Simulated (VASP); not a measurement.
Method: PBE GGA with D3 dispersion (Becke-Johnson damping), VASP's PBE PAW potentials (set 64) (plane waves; VASP).

VASP input:

**KPOINTS**
```
Automatic
0
gamma
  4 4 1
0 0 0
```

File POSCAR:
```
Ge(111) with 4 NH2
1
    8.1458700000     0.0000000000     0.0000000000
   -4.0729350000     7.0545300000     0.0000000000
    0.0000000000     0.0000000000    29.7279970000
Ge H N
32 12 4
Direct
  0.0010983819   0.0008612908   0.3090326033
  0.1670230459   0.3334711674   0.3351100831
  0.1663496141   0.3329393838   0.4185271891
  0.3338595744   0.1671973769   0.4457916333
  0.3364220352   0.1710184592   0.5290413109
  0.0040653936   0.0054165506   0.5565922876
  0.9955243013   0.9974038238   0.6398792826
  0.1614605030   0.3299745398   0.6670596392
  0.0010983819   0.5008612908   0.3090326033
  0.1670230459   0.8334711674   0.3351100831
  0.1663496141   0.8329393838   0.4185271891
  0.3338595744   0.6671973769   0.4457916333
  0.3364220352   0.6710184592   0.5290413109
  0.0040653936   0.5054165506   0.5565922876
  0.9955243013   0.4974038238   0.6398792826
  0.1614605030   0.8299745398   0.6670596392
  0.5010983819   0.0008612908   0.3090326033
  0.6670230459   0.3334711674   0.3351100831
  0.6663496141   0.3329393838   0.4185271891
  0.8338595744   0.1671973769   0.4457916333
  0.8364220352   0.1710184592   0.5290413109
  0.5040653936   0.0054165506   0.5565922876
  0.4955243013   0.9974038238   0.6398792826
  0.6614605030   0.3299745398   0.6670596392
  0.5010983819   0.5008612908   0.3090326033
  0.6670230459   0.8334711674   0.3351100831
  0.6663496141   0.8329393838   0.4185271891
  0.8338595744   0.6671973769   0.4457916333
  0.8364220352   0.6710184592   0.5290413109
  0.5040653936   0.5054165506   0.5565922876
  0.4955243013   0.4974038238   0.6398792826
  0.6614605030   0.8299745398   0.6670596392
  0.0004278107   0.0001836327   0.2563295366
  0.0004278107   0.5001836327   0.2563295366
  0.5004278107   0.0001836327   0.2563295366
  0.5004278107   0.5001836327   0.2563295366
  0.1286768396   0.9186504282   0.7439653718
  0.0805983952   0.6984686288   0.7430708082
  0.1286768396   0.4186504282   0.7439653718
  0.0805983952   0.1984686288   0.7430708082
  0.6286768396   0.9186504282   0.7439653718
  0.5805983952   0.6984686288   0.7430708082
  0.6286768396   0.4186504282   0.7439653718
  0.5805983952   0.1984686288   0.7430708082
  0.1762551050   0.8318077180   0.7316092544
  0.1762551050   0.3318077180   0.7316092544
  0.6762551050   0.8318077180   0.7316092544
  0.6762551050   0.3318077180   0.7316092544
```

### INCAR
```
LASPH=T   ! aspherical one-centre terms
DIPOL=0.5 0.5 0.5
LMAXMIX=4
LDIPOL=T
NELM=100
LREAL=Auto   ! projection in real space or not
ALGO=Normal   ! blocked Davidson
LVHAR=T
EDIFF=1E-6
LORBIT=11
SYSTEM=Ge(111) with 4 NH2
ISMEAR=0   ! Gaussian
GGA=PE   ! PBE
SYMPREC=1E-4
NELMIN=4
LCHARG=F
ENCUT=450
LWAVE=F
IVDW=12   ! D3, Becke-Johnson
PREC=Normal
IDIPOL=3
SIGMA=0.05
```

POTCAR, in this order: Ge H N (PBE.64 set). Program: vasp_std. Read from the step before: WAVECAR.

The resulting files:

**OSZICAR**
```
       N       E                     dE             d eps       ncg     rms          rms(c)
DAV:   1    -0.218428154664E+03   -0.21843E+03   -0.85378E-05  2391   0.311E-02    0.732E-03
DAV:   2    -0.218428149989E+03    0.46749E-05   -0.18552E-05  2624   0.334E-02    0.429E-03
DAV:   3    -0.218428148624E+03    0.13650E-05   -0.70262E-06  2464   0.129E-02    0.221E-03
DAV:   4    -0.218428148327E+03    0.29681E-06   -0.34100E-06  2279   0.498E-03
   1 F= -.22699529E+03 E0= -.22699437E+03  d E =-.184044E-02
```

File OUTCAR:
```
------------------------ aborting loop because EDIFF is reached ----------------------------------------
 Edisp (eV)   -8.56715
  FORCE on cell =-STRESS in cart. coord.  units (eV):
  Direction    XX          YY          ZZ          XY          YZ          ZX
  --------------------------------------------------------------------------------------
  Total      -6.04574    -6.36548    -2.08352    -0.48306    -0.39631     0.07495
  in kB      -5.67008    -5.96994    -1.95406    -0.45304    -0.37169     0.07030
  external pressure =       -4.53 kB  Pullay stress =        0.00 kB
  volume of cell :     1708.33
      direct lattice vectors                 reciprocal lattice vectors
     8.145870000  0.000000000  0.000000000     0.122761596  0.070876444  0.000000000
    -4.072935000  7.054530000  0.000000000     0.000000000  0.141752888  0.000000000
     0.000000000  0.000000000 29.727997000     0.000000000  0.000000000  0.033638324
 POSITION                                       TOTAL-FORCE (eV/Angst)
 -----------------------------------------------------------------------------------
      0.00544      0.00608      9.18692        -0.030973     -0.051949     -0.014207
      0.00234      2.35248      9.96215         0.031994      0.059764      0.073714
     -0.00098      2.34873     12.44198         0.030523      0.065437     -0.062937
      2.03859      1.17950     13.25249        -0.035462     -0.048772      0.027743
      2.04390      1.20645     15.72734         0.039709      0.058456      0.015119
      0.01105      0.03821     16.54637        -0.060681     -0.085849     -0.008227
      4.04705      7.03622     19.02233        -0.004619     -0.007921      0.050682
     -0.02873      2.32782     19.83035         0.052556      0.009218      0.015445
     -2.03103      3.53334      9.18692        -0.030973     -0.051949     -0.014207
     -2.03413      5.87975      9.96215         0.031994      0.059764      0.073714
     -2.03745      5.87600     12.44198         0.030523      0.065437     -0.062937
      0.00213      4.70676     13.25249        -0.035462     -0.048772      0.027743
      0.00744      4.73372     15.72734         0.039709      0.058456      0.015119
     -2.02541      3.56548     16.54637        -0.060681     -0.085849     -0.008227
      6.08352      3.50895     19.02233        -0.004619     -0.007921      0.050682
     -2.06520      5.85508     19.83035         0.052556      0.009218      0.015445
      4.07837      0.00608      9.18692        -0.030973     -0.051949     -0.014207
      4.07528      2.35248      9.96215         0.031994      0.059764      0.073714
      4.07196      2.34873     12.44198         0.030523      0.065437     -0.062937
      6.11153      1.17950     13.25249        -0.035462     -0.048772      0.027743
      6.11684      1.20645     15.72734         0.039709      0.058456      0.015119
      4.08399      0.03821     16.54637        -0.060681     -0.085849     -0.008227
     -0.02588      7.03622     19.02233        -0.004619     -0.007921      0.050682
      4.04421      2.32782     19.83035         0.052556      0.009218      0.015445
      2.04191      3.53334      9.18692        -0.030973     -0.051949     -0.014207
      2.03881      5.87975      9.96215         0.031994      0.059764      0.073714
      2.03549      5.87600     12.44198         0.030523      0.065437     -0.062937
      4.07506      4.70676     13.25249        -0.035462     -0.048772      0.027743
      4.08037      4.73372     15.72734         0.039709      0.058456      0.015119
      2.04752      3.56548     16.54637        -0.060681     -0.085849     -0.008227
      2.01058      3.50895     19.02233        -0.004619     -0.007921      0.050682
      2.00774      5.85508     19.83035         0.052556      0.009218      0.015445
      0.00274      0.00130      7.62016        -0.000547      0.005110     -0.023573
     -2.03373      3.52856      7.62016        -0.000547      0.005110     -0.023573
      4.07567      0.00130      7.62016        -0.000547      0.005110     -0.023573
      2.03920      3.52856      7.62016        -0.000547      0.005110     -0.023573
     -2.69342      6.48065     22.11660         0.162957     -0.120418     -0.041004
     -2.18827      4.92737     22.09001        -0.025643      0.111197     -0.019934
     -0.65695      2.95338     22.11660         0.162957     -0.120418     -0.041004
     -0.15181      1.40010     22.09001        -0.025643      0.111197     -0.019934
      1.37952      6.48065     22.11660         0.162957     -0.120418     -0.041004
      1.88466      4.92737     22.09001        -0.025643      0.111197     -0.019934
      3.41598      2.95338     22.11660         0.162957     -0.120418     -0.041004
      3.92113      1.40010     22.09001        -0.025643      0.111197     -0.019934
     -1.95215      5.86801     21.74928        -0.159814      0.005726     -0.012820
      0.08432      2.34075     21.74928        -0.159814      0.005726     -0.012820
      2.12079      5.86801     21.74928        -0.159814      0.005726     -0.012820
      4.15725      2.34075     21.74928        -0.159814      0.005726     -0.012820
 -----------------------------------------------------------------------------------
    total drift:                                0.068912     -0.067600      0.045579
  FREE ENERGIE OF THE ION-ELECTRON SYSTEM (eV)
  ---------------------------------------------------
  free  energy   TOTEN  =      -226.9952941877 eV

  energy  without entropy=     -226.9934537489  energy(sigma->0) =     -226.99437397

 total charge

# of ion       s       p       d       tot
------------------------------------------
    1        1.109   1.289   0.068   2.467
    2        1.122   1.242   0.055   2.420
    3        1.128   1.225   0.056   2.409
    4        1.130   1.223   0.056   2.409
    5        1.132   1.219   0.056   2.407
    6        1.130   1.220   0.056   2.406
    7        1.133   1.246   0.053   2.431
    8        1.108   1.217   0.102   2.427
    9        1.109   1.289   0.068   2.467
   10        1.122   1.242   0.055   2.420
   11        1.128   1.225   0.056   2.409
   12        1.130   1.223   0.056   2.409
   13        1.132   1.219   0.056   2.407
   14        1.130   1.220   0.056   2.406
   15        1.133   1.246   0.053   2.431
   16        1.108   1.217   0.102   2.427
   17        1.109   1.289   0.068   2.467
   18        1.122   1.242   0.055   2.420
   19        1.128   1.225   0.056   2.409
   20        1.130   1.223   0.056   2.409
   21        1.132   1.219   0.056   2.407
   22        1.130   1.220   0.056   2.406
   23        1.133   1.246   0.053   2.431
   24        1.108   1.217   0.102   2.427
   25        1.109   1.289   0.068   2.467
   26        1.122   1.242   0.055   2.420
   27        1.128   1.225   0.056   2.409
   28        1.130   1.223   0.056   2.409
   29        1.132   1.219   0.056   2.407
   30        1.130   1.220   0.056   2.406
   31        1.133   1.246   0.053   2.431
   32        1.108   1.217   0.102   2.427
   33        0.529   0.011   0.000   0.540
   34        0.529   0.011   0.000   0.540
   35        0.529   0.011   0.000   0.540
...
```
(Selected blocks of OUTCAR.)

OUTCAR:
```
 val. band max:       -0.5999015066   @ k =   0.0000   0.0000   0.0000

 cond. band min:      -0.5192385745   @ k =   0.0000   0.0000   0.0000


 Fermi energy:        -0.5595663064

 k-point     1 :       0.0000    0.0000    0.0000
  band No.  band energies     occupation
      1     -17.3569      2.00000
      2     -17.2438      2.00000
      3     -17.2182      2.00000
      4     -17.2055      2.00000
      5     -12.8670      2.00000
      6     -12.4576      2.00000
      7     -11.8608      2.00000
      8     -11.2453      2.00000
      9     -10.9698      2.00000
     10     -10.9564      2.00000
     11     -10.9487      2.00000
     12     -10.7059      2.00000
     13     -10.7047      2.00000
     14     -10.6946      2.00000
     15     -10.3009      2.00000
     16     -10.2901      2.00000
     17     -10.2858      2.00000
     18      -9.7310      2.00000
     19      -9.7262      2.00000
     20      -9.7020      2.00000
     21      -9.0715      2.00000
     22      -9.0661      2.00000
     23      -9.0538      2.00000
     24      -8.5746      2.00000
     25      -8.4428      2.00000
     26      -8.3907      2.00000
     27      -8.2136      2.00000
     28      -8.1756      2.00000
     29      -7.9722      2.00000
     30      -7.9098      2.00000
     31      -7.8973      2.00000
     32      -7.8860      2.00000
     33      -7.7718      2.00000
     34      -7.7346      2.00000
     35      -7.6826      2.00000
     36      -7.6570      2.00000
     37      -7.6494      2.00000
     38      -6.9755      2.00000
     39      -5.7013      2.00000
     40      -5.4558      2.00000
     41      -5.3742      2.00000
     42      -5.2366      2.00000
     43      -4.6891      2.00000
     44      -4.6873      2.00000
     45      -4.6801      2.00000
     46      -4.1394      2.00000
     47      -4.0202      2.00000
     48      -3.7972      2.00000
     49      -3.7893      2.00000
     50      -3.7141      2.00000
     51      -3.6283      2.00000
...
```

This is a single-point run with the atoms held fixed. Its electronic steps converged, but the geometry is not fully relaxed: forces of up to 0.21 eV/Å remain.  At this cut-off the stress carries a Pulay error, which pulls relaxed volumes low.

The cell is a thin slab with vacuum, built from Ge (diamond).
